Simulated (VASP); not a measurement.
These are LDA (Ceperley-Alder, Perdew-Zunger), VASP's LDA PAW potentials (set 64) (plane waves; VASP) values and carry that method's errors.

A VASP calculation is set up with these files.

### INCAR
```
# general
SYSTEM  = SnO2
PREC    = Accurate
ENCUT   = 620
LREAL   = .FALSE.
LASPH   = .TRUE.

# electronic loop
EDIFF   = 1E-6
NELM    = 100
ALGO    = Normal
LMAXMIX = 4

# smearing
ISMEAR  = 0
SIGMA   = 0.05

# ions
IBRION  = 2
NSW     = 40
ISIF    = 3
EDIFFG  = -0.02
PSTRESS = 50

# output
LWAVE   = .FALSE.
LCHARG  = .FALSE.
```

File POSCAR:
```
SnO2
1.0
  4.6830178970   0.0000000000   0.0000000000
  0.0000000000   4.6830178970   0.0000000000
  0.0000000000   0.0000000000   3.1821802934
Sn O
2 4
Direct
  0.0000000000   0.0000000000   0.0000000000
  0.5000000000   0.5000000000   0.5000000000
  0.3056825434   0.3056825434   0.0000000000
  0.8056825434   0.1943174566   0.5000000000
  0.1943174566   0.8056825434   0.5000000000
  0.6943174566   0.6943174566   0.0000000000
```

### KPOINTS
```
kpoints
0
Gamma
 5 5 7
0 0 0
```

POTCAR, in this order: Sn_d O (LDA.64 set). Program: vasp_std.

Unless said otherwise, spin-orbit coupling is left out, though it shifts the bands of the heavy elements here.

Problem. Predict the energy per atom (σ→0) without the pV term, and the band gap (on the k-mesh).

Solution. 
```
Item                                  Result
------------------------  ------------------
energy per atom (σ→0)     -679.7 kJ/mol-atom
band gap (on the k-mesh)             1.40 eV
```

OSZICAR:
```
...
DAV:   8    -0.422823232379E+02    0.75940E-01   -0.30011E-01  2339   0.571E+00    0.731E-01
DAV:   9    -0.422662252260E+02    0.16098E-01   -0.81517E-02  2381   0.421E+00    0.154E-01
DAV:  10    -0.422662842464E+02   -0.59020E-04   -0.48679E-03  2130   0.596E-01    0.457E-02
DAV:  11    -0.422663013357E+02   -0.17089E-04   -0.19465E-04  2363   0.187E-01    0.219E-02
DAV:  12    -0.422663010402E+02    0.29551E-06   -0.17120E-05  2095   0.720E-02    0.121E-02
DAV:  13    -0.422662980748E+02    0.29654E-05   -0.13882E-05  1886   0.427E-02    0.131E-03
DAV:  14    -0.422662982268E+02   -0.15204E-06   -0.19469E-06  1277   0.160E-02
   1 F= -.40088409E+02 E0= -.40088409E+02  d E =-.400884E+02
```

The compound is SnO2 in the rutile structure. It was relaxed first under an external pressure of 5 GPa. With PSTRESS set, F and E0 in the last line of OSZICAR include the pV term, so they are enthalpies; the energy per atom in the table leaves it out.
